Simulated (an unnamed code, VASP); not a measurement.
**CSeS in two plane-wave programs**

Wanted: the spread between two codes on one cell, functional and k mesh. The cell is generated by rule, not measured, and may not be a known phase. The cell is taken from a series of runs on this material, whose earlier steps may have relaxed, scaled, displaced or heated it; both programs get it as it stands.

Method: plane waves, with VASP 6.6.1 beside it; PBEsol, in the unnamed code.

The structure was built from a prototype and need not be the compound's stable phase.

## (1) Starting point

Symmetry: R3m, No. 160, trigonal system. The conventional cell has a = 6.659 Å, b = 6.659 Å, c = 6.901 Å, α = 90.00°, β = 90.00°, γ = 120.00°. Nearest to C lie 1 S at 1.55 Å and 1 Se at 1.70 Å. Nearest to S lie 1 C at 1.55 Å. Nearest to Se lie 1 C at 1.70 Å. Farther neighbours and most contacts between anions are not listed.

## (2) VASP: zone-centre phonons, PBEsol

Second derivatives magnify differences that forces hide, and they need a tight electronic threshold.

Lines of VASP's logs that name or quote its potential files are left out.

File INCAR:

```
SYSTEM = CSeS
PREC = Accurate
ENCUT = 600
EDIFF = 1E-08
NELM = 120
ISMEAR = 0
SIGMA = 0.01
LREAL = .FALSE.
ALGO = Normal
GGA = PS
NBANDS = 14
LORBIT = 11
LWAVE = .FALSE.
LCHARG = .FALSE.
ISIF = 2
IBRION = 8
LASPH = .TRUE.
GGA_COMPAT = .FALSE.
EFERMI = MIDGAP
KPAR = 2
```

File POSCAR:

```
CSeS
1.0
    3.3296575095      1.9223770310      2.3003501208
   -3.3296575095      1.9223770310      2.3003501208
    0.0000000000     -3.8447589472      2.3003460382
C S Se
1 1 1
Direct
    0.7698437678      0.7698437678      0.7698437678
    0.5445756631      0.5445756631      0.5445756631
    0.0157805691      0.0157805691      0.0157805691
```

File KPOINTS:

```
Automatic mesh
0
Gamma
6 6 6
0 0 0
```

Potentials, in the order of the species: C, S and Se (PBE family, release 64).

On the command line:

```
mpirun -np 2 vasp_std
```

Numbers of over 12 decimals in the logs are rounded to 6 here.

Log:

```text
[banner, memory and clock lines left out]
running    2 mpi-ranks, on    1 nodes
 distrk:  each k-point on    1 cores,    2 groups
 distr:  one band on    1 cores,    1 groups

 POSCAR found type information on POSCAR C S Se
 POSCAR found :  3 types and       3 ions
|                                                                             |
|               ----> ADVICE to this user running VASP <----                  |
|                                                                             |
|     You enforced a specific xc type in the INCAR file but a different       |
|     [... a line on the potential file left out ...]
|     I HOPE YOU KNOW WHAT YOU ARE DOING!                                     |
|                                                                             |

 LDA part: xc-table for (Slater+PW92), standard interpolation
 POSCAR, INCAR and KPOINTS ok, starting setup
 FFT: planning ... GRIDC
 FFT: planning ... GRID_SOFT
 FFT: planning ... GRID
 WAVECAR not read
 entering main loop
       N       E                     dE             d eps       ncg     rms          rms(c)
DAV:   1     0.734499876834E+02    0.73450E+02   -0.68832E+03   896   0.105E+03
DAV:   2    -0.104521513110E+02   -0.83902E+02   -0.78269E+02  1270   0.173E+02
DAV:   3    -0.170025419160E+02   -0.65504E+01   -0.64939E+01  1154   0.512E+01
DAV:   4    -0.171041403229E+02   -0.10160E+00   -0.10150E+00  1136   0.768E+00
DAV:   5    -0.171063775797E+02   -0.22373E-02   -0.22370E-02  1202   0.112E+00    0.162E+01
DAV:   6    -0.161942554511E+02    0.91212E+00   -0.17931E+00   966   0.119E+01    0.687E+00
DAV:   7    -0.161169047959E+02    0.77351E-01   -0.49347E-01  1064   0.514E+00    0.488E+00
DAV:   8    -0.161078249505E+02    0.90798E-02   -0.10843E-01  1184   0.200E+00    0.612E-01
DAV:   9    -0.161025644346E+02    0.52605E-02   -0.12495E-02  1148   0.882E-01    0.686E-01
DAV:  10    -0.161026167963E+02   -0.52362E-04   -0.27708E-03  1076   0.331E-01    0.222E-01
DAV:  11    -0.161025002911E+02    0.11651E-03   -0.34133E-04  1196   0.136E-01    0.169E-01
DAV:  12    -0.161025342610E+02   -0.33970E-04   -0.12870E-04  1118   0.822E-02    0.244E-02
DAV:  13    -0.161025365540E+02   -0.22930E-05   -0.27697E-06  1246   0.112E-02    0.137E-02
DAV:  14    -0.161025373599E+02   -0.80587E-06   -0.19345E-06  1088   0.101E-02    0.971E-03
DAV:  15    -0.161025374419E+02   -0.82002E-07   -0.76040E-07  1250   0.588E-03    0.422E-03
DAV:  16    -0.161025374323E+02    0.95655E-08   -0.31433E-08  1130   0.121E-03
   1 F= -.16102537E+02 E0= -.16102537E+02  d E =0.000000E+00
 Linear response reoptimize wavefunctions to high precision
DAV:   1    -0.161025374401E+02   -0.77789E-08   -0.95642E-09  1220   0.618E-04
DAV:   2    -0.161025374402E+02   -0.58662E-10   -0.31673E-10   754   0.139E-04
 Linear response DOF=           6
 Linear response progress:
  Degree of freedom:   1/  6
       N       E                     dE             d eps       ncg     rms          rms(c)
RMM:   1    -0.116350716800E+00   -0.11635E+00    0.27037E-02  5650   0.193E+00
RMM:   2    -0.113518113542E+00    0.28326E-02   -0.36536E-03  5009   0.368E-01    0.185E-01
RMM:   3    -0.113476746954E+00    0.41367E-04   -0.18968E-04  5282   0.844E-02    0.105E-01
RMM:   4    -0.113535992213E+00   -0.59245E-04   -0.10935E-04  5624   0.600E-02    0.173E-02
RMM:   5    -0.113419825992E+00    0.11617E-03   -0.69274E-06  5423   0.143E-02    0.182E-03
RMM:   6    -0.113412583822E+00    0.72422E-05   -0.19594E-07  5897   0.316E-03    0.100E-03
RMM:   7    -0.113408326117E+00    0.42577E-05   -0.15279E-07  5434   0.227E-03    0.396E-04
RMM:   8    -0.113407738373E+00    0.58774E-06   -0.61778E-09  5609   0.552E-04    0.187E-04
RMM:   9    -0.113409632127E+00   -0.18938E-05    0.55030E-09  5405   0.536E-04    0.425E-05
RMM:  10    -0.113409716985E+00   -0.84857E-07    0.69471E-10  6056   0.908E-05    0.204E-05
RMM:  11    -0.113409761862E+00   -0.44877E-07    0.31142E-09  5668   0.419E-05    0.598E-06
RMM:  12    -0.113409768127E+00   -0.62653E-08    0.29489E-09  6102   0.134E-05    0.242E-06
 first order change of Fermi-energy   0.92256E-05
 force on displaced ion       1 direction 1 :  -4.414   0.000   0.000
 Linear response progress:
  Degree of freedom:   2/  6
       N       E                     dE             d eps       ncg     rms          rms(c)
RMM:   1    -0.119999346744E+00   -0.12000E+00    0.46477E-01  1924   0.263E+00
RMM:   2    -0.137281380150E+00   -0.17282E-01   -0.97579E-03  1476   0.679E-01    0.689E-01
RMM:   3    -0.135445800349E+00    0.18356E-02   -0.28707E-03  1519   0.307E-01    0.334E-01
RMM:   4    -0.135831111725E+00   -0.38531E-03   -0.72754E-04  1572   0.158E-01    0.165E-01
RMM:   5    -0.136441474677E+00   -0.61036E-03   -0.13169E-04  1560   0.782E-02    0.392E-02
RMM:   6    -0.136448237823E+00   -0.67631E-05   -0.18034E-05  1562   0.234E-02    0.774E-03
RMM:   7    -0.136417663604E+00    0.30574E-04   -0.10570E-06  1640   0.623E-03    0.364E-03
RMM:   8    -0.136416961348E+00    0.70226E-06   -0.18250E-07  1582   0.243E-03    0.172E-03
RMM:   9    -0.136424323268E+00   -0.73619E-05   -0.74025E-08  1539   0.193E-03    0.285E-04
RMM:  10    -0.136425374682E+00   -0.10514E-05   -0.19199E-09  1651   0.336E-04    0.126E-04
RMM:  11    -0.136426022833E+00   -0.64815E-06   -0.39369E-08  1601   0.186E-04    0.465E-05
RMM:  12    -0.136426045241E+00   -0.22408E-07   -0.12331E-08  1746   0.430E-05    0.103E-05
RMM:  13    -0.136426011392E+00    0.33849E-07   -0.12616E-08  1698   0.184E-05    0.238E-06
RMM:  14    -0.136426015001E+00   -0.36085E-08   -0.38825E-09  1674   0.929E-06    0.697E-07
 first order change of Fermi-energy  -0.50483E-01
 force on displaced ion       1 direction 3 :   0.000   0.000 -75.542
 Linear response progress:
  Degree of freedom:   3/  6
       N       E                     dE             d eps       ncg     rms          rms(c)
RMM:   1    -0.113302295045E+00   -0.11330E+00   -0.29949E-02  6990   0.204E+00
RMM:   2    -0.108857267245E+00    0.44450E-02   -0.37111E-03  4974   0.378E-01    0.117E-01
RMM:   3    -0.108804386203E+00    0.52881E-04   -0.12708E-04  5457   0.747E-02    0.762E-02
RMM:   4    -0.108788813086E+00    0.15573E-04   -0.67303E-05  5571   0.494E-02    0.116E-02
RMM:   5    -0.108777393707E+00    0.11419E-04   -0.20449E-06  5746   0.954E-03    0.548E-03
RMM:   6    -0.108778063470E+00   -0.66976E-06   -0.13505E-07  5809   0.233E-03    0.102E-03
RMM:   7    -0.108780353978E+00   -0.22905E-05   -0.49108E-08  5683   0.112E-03    0.264E-04
RMM:   8    -0.108780060923E+00    0.29305E-06    0.54965E-08  5521   0.528E-04    0.319E-04
RMM:   9    -0.108779182549E+00    0.87837E-06    0.63751E-08  5790   0.188E-04    0.552E-05
RMM:  10    -0.108779519605E+00   -0.33706E-06    0.38734E-08  5898   0.688E-05    0.178E-05
RMM:  11    -0.108779436768E+00    0.82837E-07    0.10351E-08  6004   0.246E-05    0.561E-06
RMM:  12    -0.108779432955E+00    0.38136E-08   -0.12832E-08  5794   0.132E-05    0.138E-06
 first order change of Fermi-energy   0.17698E-04
 force on displaced ion       2 direction 1 :  -1.422   0.000   0.000
 Linear response progress:
  Degree of freedom:   4/  6
       N       E                     dE             d eps       ncg     rms          rms(c)
RMM:   1    -0.121385156337E+00   -0.12139E+00    0.72158E-02  2066   0.246E+00
RMM:   2    -0.120481228460E+00    0.90393E-03   -0.52238E-03  1450   0.530E-01    0.695E-01
RMM:   3    -0.119152819267E+00    0.13284E-02   -0.54130E-03  1454   0.354E-01    0.288E-01
RMM:   4    -0.118904259531E+00    0.24856E-03   -0.42560E-04  1537   0.108E-01    0.171E-01
RMM:   5    -0.119141985064E+00   -0.23773E-03   -0.15300E-04  1541   0.695E-02    0.349E-02
RMM:   6    -0.119138467412E+00    0.35177E-05   -0.44561E-06  1615   0.134E-02    0.105E-02
RMM:   7    -0.119102103125E+00    0.36364E-04   -0.29721E-06  1558   0.875E-03    0.271E-03
RMM:   8    -0.119118218942E+00   -0.16116E-04   -0.15390E-07  1596   0.256E-03    0.748E-04
RMM:   9    -0.119119860590E+00   -0.16416E-05   -0.19260E-08  1617   0.805E-04    0.284E-04
RMM:  10    -0.119119373489E+00    0.48710E-06   -0.95505E-09  1577   0.374E-04    0.863E-05
RMM:  11    -0.119119636349E+00   -0.26286E-06   -0.18559E-08  1720   0.765E-05    0.231E-05
RMM:  12    -0.119119756088E+00   -0.11974E-06   -0.33526E-08  1669   0.447E-05    0.574E-06
RMM:  13    -0.119119727350E+00    0.28738E-07   -0.96742E-09  1769   0.129E-05    0.418E-06
RMM:  14    -0.119119730987E+00   -0.36371E-08    0.10414E-08  1602   0.968E-06    0.337E-07
 first order change of Fermi-energy   0.10374E+01
 force on displaced ion       2 direction 3 :   0.000   0.000 -46.206
 Linear response progress:
  Degree of freedom:   5/  6
       N       E                     dE             d eps       ncg     rms          rms(c)
RMM:   1    -0.878733803028E-01   -0.87873E-01    0.21706E-02  6759   0.146E+00
RMM:   2    -0.860267716876E-01    0.18466E-02   -0.18950E-03  5053   0.266E-01    0.668E-02
RMM:   3    -0.859975490771E-01    0.29223E-04   -0.57982E-05  5650   0.454E-02    0.414E-02
RMM:   4    -0.859894698473E-01    0.80792E-05   -0.27662E-05  5654   0.304E-02    0.659E-03
RMM:   5    -0.859836476571E-01    0.58222E-05   -0.96222E-07  5775   0.647E-03    0.167E-03
RMM:   6    -0.859820062192E-01    0.16414E-05   -0.13584E-07  5717   0.210E-03    0.716E-04
RMM:   7    -0.859814819140E-01    0.52431E-06   -0.53899E-08  5593   0.130E-03    0.187E-04
RMM:   8    -0.859812070452E-01    0.27487E-06    0.29595E-08  5760   0.374E-04    0.754E-05
RMM:   9    -0.859811133628E-01    0.93682E-07    0.50369E-08  5726   0.121E-04    0.194E-05
RMM:  10    -0.859812654978E-01   -0.15213E-06   -0.26522E-09  5962   0.472E-05    0.553E-06
RMM:  11    -0.859812729858E-01   -0.74880E-08   -0.24094E-08  6022   0.141E-05    0.300E-06
 first order change of Fermi-energy   0.20713E-04
 force on displaced ion       3 direction 1 :  -1.133  -0.000  -0.000
 Linear response progress:
  Degree of freedom:   6/  6
       N       E                     dE             d eps       ncg     rms          rms(c)
RMM:   1    -0.946461671400E-01   -0.94646E-01    0.60292E-02  2327   0.178E+00
RMM:   2    -0.896269989569E-01    0.50192E-02   -0.40386E-03  1509   0.449E-01    0.334E-01
RMM:   3    -0.886238119736E-01    0.10032E-02   -0.25575E-03  1514   0.246E-01    0.139E-01
RMM:   4    -0.884196694121E-01    0.20414E-03   -0.17297E-04  1575   0.686E-02    0.895E-02
RMM:   5    -0.884442037185E-01   -0.24534E-04   -0.81668E-05  1558   0.497E-02    0.258E-02
RMM:   6    -0.884346320180E-01    0.95717E-05   -0.24785E-06  1636   0.102E-02    0.935E-03
RMM:   7    -0.884119113088E-01    0.22721E-04   -0.17096E-06  1550   0.704E-03    0.157E-03
RMM:   8    -0.884163854397E-01   -0.44741E-05   -0.91637E-08  1640   0.179E-03    0.607E-04
RMM:   9    -0.884171489663E-01   -0.76353E-06   -0.14083E-08  1572   0.744E-04    0.184E-04
RMM:  10    -0.884166786465E-01    0.47032E-06   -0.42575E-09  1654   0.278E-04    0.718E-05
RMM:  11    -0.884167143829E-01   -0.35736E-07   -0.59634E-09  1674   0.730E-05    0.257E-05
RMM:  12    -0.884168210888E-01   -0.10671E-06   -0.51771E-09  1664   0.359E-05    0.284E-06
RMM:  13    -0.884168150943E-01    0.59945E-08   -0.16750E-09  1761   0.107E-05    0.128E-06
 first order change of Fermi-energy  -0.98633E+00
 force on displaced ion       3 direction 3 :   0.000   0.000 -37.900
 Linear response finished
```

OUTCAR, selected parts (step 2):

```text
ion  position               nearest neighbor table
   1  0.770  0.770  0.770-   2 1.55   3 1.70
   2  0.545  0.545  0.545-   1 1.55
   3  0.016  0.016  0.016-   1 1.70

  LATTYP: Found a trigonal (rhomboedric) cell.
 ALAT       =     4.4803753479
 COS(alpha) =    -0.1045880125

 Subroutine GETGRP returns: Found  6 space group operations
 (whereof  6 operations were pure point group operations)

The static configuration has the point symmetry C_3v.

 Found     32 irreducible k-points:

   k-points           NKPTS =     32   k-points in BZ     NKDIM =     32   number of bands    NBANDS=     14

   dimension x,y,z NGX =    36 NGY =   36 NGZ =   36
   dimension x,y,z NGXF=    72 NGYF=   72 NGZF=   72

   ENCUT  =  600.0 eV  44.10 Ry    6.64 a.u.   8.95  8.95  8.95*2*pi/ulx,y,z

   NELECT =      16.0000    total number of electrons

 k-points in reciprocal lattice and weights: Automatic mesh
   0.00000000  0.00000000  0.00000000       0.005
   0.16666667  0.00000000 -0.00000000       0.028
   0.33333333 -0.00000000 -0.00000000       0.028
   0.50000000  0.00000000 -0.00000000       0.014
   0.16666667  0.16666667 -0.00000000       0.028
   0.33333333  0.16666667 -0.00000000       0.056
   0.50000000  0.16666667 -0.00000000       0.056
  -0.33333333  0.16666667  0.00000000       0.056
  -0.16666667  0.16666667  0.00000000       0.028
[...]
-0.33333333  0.50000000  0.33333333       0.028
   0.50000000  0.50000000  0.50000000       0.005

 average (electrostatic) potential at core
       1 -56.0541       2 -91.6589       3 -57.8667

  Total       -0.0117452     -0.0117452     -0.1152153      0.0000000      0.0000001      0.0000000
  in kB       -0.2130035     -0.2130035     -2.0894757      0.0000000      0.0000013      0.0000000
  external PRESSURE =      -0.8384942 kB  Pullay stress =       0.0000000 kB

  energy-cutoff  :      600.00
  volume of cell :       88.35
      direct lattice vectors                 reciprocal lattice vectors
     3.329657510  1.922377031  2.300350121     0.150165595  0.086698044  0.144905625
    -3.329657510  1.922377031  2.300350121    -0.150165595  0.086698044  0.144905625
     0.000000000 -3.844758947  2.300346038     0.000000000 -0.173396396  0.144905441

 POSITION                                       TOTAL-FORCE (eV/Angst)
 -----------------------------------------------------------------------------------
      0.00000     -0.00000      5.31273         0.000000      0.000000     -0.317166
      0.00000     -0.00000      3.75814         0.000000     -0.000000      0.192077
      0.00000     -0.00000      0.10890         0.000000     -0.000000      0.125089
 -----------------------------------------------------------------------------------
    total drift:                                0.000000      0.000000     -0.000377

 Eigenvectors and eigenvalues of the dynamical matrix
 ----------------------------------------------------

   1 f  =   42.072179 THz   264.347297 2PiTHz 1403.376832 cm-1   173.996473 meV
             X         Y         Z           dx          dy          dz
      0.000000 -0.000004  5.312727     0.000000   -0.000001    0.929067
      0.000000 -0.000003  3.758142    -0.000000    0.000000   -0.340019
      0.000000 -0.000000  0.108902    -0.000000    0.000000   -0.145679

   2 f  =   15.379973 THz    96.635223 2PiTHz  513.020689 cm-1    63.606430 meV
             X         Y         Z           dx          dy          dz
      0.000000 -0.000004  5.312727     0.000000    0.000000   -0.197983
      0.000000 -0.000003  3.758142    -0.000000    0.000001   -0.789732
      0.000000 -0.000000  0.108902    -0.000000   -0.000000    0.580625

   3 f  =   10.118719 THz    63.577789 2PiTHz  337.524147 cm-1    41.847642 meV
             X         Y         Z           dx          dy          dz
      0.000000 -0.000004  5.312727    -0.936360    0.000000    0.000000
      0.000000 -0.000003  3.758142     0.307554   -0.000000   -0.000000
      0.000000 -0.000000  0.108902     0.169234   -0.000000   -0.000000

   4 f  =   10.118719 THz    63.577789 2PiTHz  337.524147 cm-1    41.847642 meV
             X         Y         Z           dx          dy          dz
      0.000000 -0.000004  5.312727     0.000000    0.936360    0.000001
      0.000000 -0.000003  3.758142    -0.000000   -0.307554   -0.000000
      0.000000 -0.000000  0.108902    -0.000000   -0.169234   -0.000000

   5 f  =    1.331725 THz     8.367473 2PiTHz   44.421554 cm-1     5.507568 meV
             X         Y         Z           dx          dy          dz
      0.000000 -0.000004  5.312727     0.161662    0.000017    0.000000
      0.000000 -0.000003  3.758142     0.805724    0.000086    0.000000
      0.000000 -0.000000  0.108902    -0.569802   -0.000061   -0.000000

   6 f  =    1.331725 THz     8.367473 2PiTHz   44.421554 cm-1     5.507568 meV
             X         Y         Z           dx          dy          dz
      0.000000 -0.000004  5.312727    -0.000017    0.161662    0.000000
      0.000000 -0.000003  3.758142    -0.000086    0.805724    0.000001
      0.000000 -0.000000  0.108902     0.000061   -0.569802   -0.000000

   7 f/i=    0.001748 THz     0.010984 2PiTHz    0.058312 cm-1     0.007230 meV
             X         Y         Z           dx          dy          dz
      0.000000 -0.000004  5.312727    -0.000000    0.000000   -0.312471
      0.000000 -0.000003  3.758142    -0.000000    0.000000   -0.510598
      0.000000 -0.000000  0.108902    -0.000000    0.000001   -0.801032

   8 f/i=    0.007159 THz     0.044984 2PiTHz    0.238814 cm-1     0.029609 meV
             X         Y         Z           dx          dy          dz
      0.000000 -0.000004  5.312727    -0.307655   -0.049428   -0.000000
      0.000000 -0.000003  3.758142    -0.499772   -0.080294   -0.000000
      0.000000 -0.000000  0.108902    -0.793986   -0.127563   -0.000000

   9 f/i=    0.007159 THz     0.044984 2PiTHz    0.238814 cm-1     0.029609 meV
             X         Y         Z           dx          dy          dz
      0.000000 -0.000004  5.312727     0.049428   -0.307655   -0.000000
      0.000000 -0.000003  3.758142     0.080294   -0.499772   -0.000000
      0.000000 -0.000000  0.108902     0.127563   -0.793986   -0.000001

 ELASTIC MODULI CONTR FROM IONIC RELAXATION (kBar)
 Direction    XX          YY          ZZ          XY          YZ          ZX
 --------------------------------------------------------------------------------
 XX         -24.0341     24.0164      6.1101      0.0000      9.8239     -0.0000
 YY          24.0164    -24.0341      6.1101     -0.0000     -9.8239      0.0000
 ZZ           6.1101      6.1101  -4356.0540      0.0000      0.0031     -0.0000
 XY           0.0000     -0.0000      0.0000    -24.0253     -0.0000      6.5519
 YZ           9.8239     -9.8239      0.0031     -0.0000     -4.5306      0.0000
 ZX          -0.0000      0.0000     -0.0000      6.5519      0.0000     -2.2149
 --------------------------------------------------------------------------------
```

(Part 1 of 2 ends here.)

[Lines on the potential files, build, host, timing and source positions are cut from VASP's logs without a mark.]

[Logs are printed without paths, hosts, clocks, repeated set-up lines and the standing remarks that a program may print on its own settings, such as how far it seeks lower states.]

[Hosts, paths, dates, database ids (printed as entryN), source tags and the programs' standing remarks are cut or masked in the printed files.]

[VASP runs that did not converge can be left out without a line of their own.]
